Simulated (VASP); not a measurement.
Output of a VASP run:

OSZICAR:
```
       N       E                     dE             d eps       ncg     rms          rms(c)
DAV:   1     0.233400195632E+03    0.23340E+03   -0.16594E+04  3856   0.222E+03
DAV:   2    -0.346873022251E+02   -0.26809E+03   -0.25673E+03  3642   0.447E+02
DAV:   3    -0.609621256542E+02   -0.26275E+02   -0.24678E+02  3758   0.147E+02
DAV:   4    -0.616729149432E+02   -0.71079E+00   -0.70122E+00  4230   0.264E+01
DAV:   5    -0.616913428029E+02   -0.18428E-01   -0.18397E-01  4328   0.402E+00    0.213E+01
DAV:   6    -0.568674151205E+02    0.48239E+01   -0.60142E+01  4210   0.102E+02    0.188E+01
DAV:   7    -0.549555142050E+02    0.19119E+01   -0.88480E+00  4060   0.442E+01    0.782E+00
DAV:   8    -0.550695869582E+02   -0.11407E+00   -0.72251E-01  4400   0.696E+00    0.317E+00
DAV:   9    -0.550516371309E+02    0.17950E-01   -0.11463E-01  4116   0.344E+00    0.114E+00
DAV:  10    -0.550561916665E+02   -0.45545E-02   -0.31262E-02  4930   0.195E+00    0.240E-01
DAV:  11    -0.550571115239E+02   -0.91986E-03   -0.29845E-03  3728   0.634E-01    0.169E-01
DAV:  12    -0.550571240330E+02   -0.12509E-04   -0.26381E-04  4036   0.168E-01    0.653E-02
DAV:  13    -0.550571287207E+02   -0.46878E-05   -0.48226E-05  4176   0.714E-02    0.229E-02
DAV:  14    -0.550571380053E+02   -0.92846E-05   -0.27115E-05  4152   0.480E-02    0.122E-02
DAV:  15    -0.550571388007E+02   -0.79535E-06   -0.26427E-06  3870   0.173E-02    0.743E-03
DAV:  16    -0.550571350520E+02    0.37487E-05   -0.25983E-07  3580   0.517E-03    0.229E-03
DAV:  17    -0.550571354769E+02   -0.42492E-06   -0.11863E-07  2036   0.433E-03    0.600E-04
DAV:  18    -0.550571354489E+02    0.28007E-07   -0.22677E-08  1906   0.135E-03
   1 F= -.55057135E+02 E0= -.55057029E+02  d E =-.319675E-03  mag=     7.2540
```

### OUTCAR
```
------------------------ aborting loop because EDIFF is reached ----------------------------------------
  FORCE on cell =-STRESS in cart. coord.  units (eV):
  Direction    XX          YY          ZZ          XY          YZ          ZX
  --------------------------------------------------------------------------------------
  Total        0.1949285      0.1949285      0.1949285      0.0000000     -0.0000000      0.0000000
  in kB        6.4982430      6.4982430      6.4982430      0.0000000     -0.0000000      0.0000000
  external PRESSURE =       6.4982430 kB  Pullay stress =       0.0000000 kB
  volume of cell :       48.06
      direct lattice vectors                 reciprocal lattice vectors
     3.635772375  0.000000000  0.000000000     0.275044721  0.000000000  0.000000000
     0.000000000  3.635772375  0.000000000     0.000000000  0.275044721  0.000000000
     0.000000000  0.000000000  3.635772375     0.000000000  0.000000000  0.275044721
 POSITION                                       TOTAL-FORCE (eV/Angst)
 -----------------------------------------------------------------------------------
      0.00000      0.00000      0.00000         0.000000      0.000000      0.000000
      0.00000      1.81789      1.81789         0.000000      0.000000      0.000000
      1.81789      0.00000      1.81789         0.000000      0.000000      0.000000
      1.81789      1.81789      0.00000         0.000000      0.000000      0.000000
 -----------------------------------------------------------------------------------
    total drift:                               -0.000000      0.000000      0.000000
  FREE ENERGIE OF THE ION-ELECTRON SYSTEM (eV)
  ---------------------------------------------------
  free  energy   TOTEN  =       -55.0571354489 eV

  energy  without entropy=      -55.0568157743  energy(sigma->0) =      -55.05702889

 total charge

# of ion       s       p       d       tot
------------------------------------------
    1        0.874   0.956  10.026  11.857
    2        0.452   0.541   6.218   7.211
    3        0.452   0.541   6.218   7.211
    4        0.452   0.541   6.218   7.211
--------------------------------------------------
tot          2.230   2.579  28.682  33.490

 magnetization (x)

# of ion       s       p       d       tot
------------------------------------------
    1       -0.018  -0.207   0.005  -0.220
    2        0.002  -0.046   2.594   2.550
    3        0.002  -0.046   2.594   2.550
    4        0.002  -0.046   2.594   2.550
--------------------------------------------------
tot         -0.011  -0.347   7.787   7.430
```
(Selected blocks of OUTCAR.)

POSCAR:
```
GaFe3
1
    3.6357723750     0.0000000000     0.0000000000
    0.0000000000     3.6357723750     0.0000000000
    0.0000000000     0.0000000000     3.6357723750
Ga Fe
1 3
Direct
  0.0000000000   0.0000000000   0.0000000000
  0.0000000000   0.5000000000   0.5000000000
  0.5000000000   0.0000000000   0.5000000000
  0.5000000000   0.5000000000   0.0000000000
```

Reconstruct the remaining input files.

One answer among several that fit: the input of the run itself, r2SCAN meta-GGA, plane waves, VASP's PBE PAW potentials (set 64).

KPOINTS:
```
Automatic mesh
0
Gamma
8 8 8
0 0 0
```

### INCAR
```
ALGO = Normal
EDIFF = 1E-7
ENCUT = 480
ISIF = 2
ISMEAR = 1
ISPIN = 2
LASPH = .TRUE.
LCHARG = .FALSE.
LMAXMIX = 4
LMIXTAU = .TRUE.
LORBIT = 10
LREAL = .FALSE.
LWAVE = .FALSE.
METAGGA = R2SCAN
NELM = 100
PREC = Accurate
SIGMA = 0.1
SYSTEM = GaFe3
```

POTCAR, in this order: Ga_d Fe (PBE.64 set). Program: vasp_std. The INCAR's line for the spin-polarised start is left out here.

The run has a spin-polarised start.

The structure comes from a computed database's GaFe3 entry (Pm-3m); how it stands against other phases isn't given here. It was relaxed first.
